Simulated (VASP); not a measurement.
The cell holds one Ni (fcc) (110) slab, with vacuum along c, ions free to move until forces fall under 0.03 eV/Å, no reconstruction beyond this cell, dipole correction on.

Given:

```
Ni
1.0
    2.48615     0.00000     0.00000
    0.00000     3.51595     0.00000
    0.00000     0.00000    24.92732
Ni
8
Direct
  0.50000   0.50000   0.32951
  0.00000   0.00000   0.37402
  0.50000   0.50000   0.42517
  0.00000   0.00000   0.47561
  0.50000   0.50000   0.52439
  0.00000   0.00000   0.57483
  0.50000   0.50000   0.62598
  0.00000   0.00000   0.67049
```
Starting moments (μB, in the order of the record's atoms Ni Ni Ni Ni Ni Ni Ni Ni): 0.8 0.8 0.8 0.8 0.8 0.8 0.8 0.8.

Method: PBE GGA, VASP's PBE PAW potentials (set 64) (plane waves; VASP). Run with 400 eV cut-off, 11×8×1 Γ-centred mesh, first-order Methfessel-Paxton smearing of 0.10 eV, potentials Ni.

Slab and bulk use different k-meshes, so the surface energy is good to a few per cent at best.

Question: Predict its surface energy, work function, band gap (on the k-mesh), cell moment.

Answer: 
| Property | Value |
|---|---|
| surface energy | 2.26 J/m² |
| work function | 4.45 eV |
| band gap (on the k-mesh) | none (metal, semimetal or under 0.01 eV) |
| cell moment | 5.16 μB |

The cell is a thin slab with vacuum, built from Ni (fcc): (110) face.
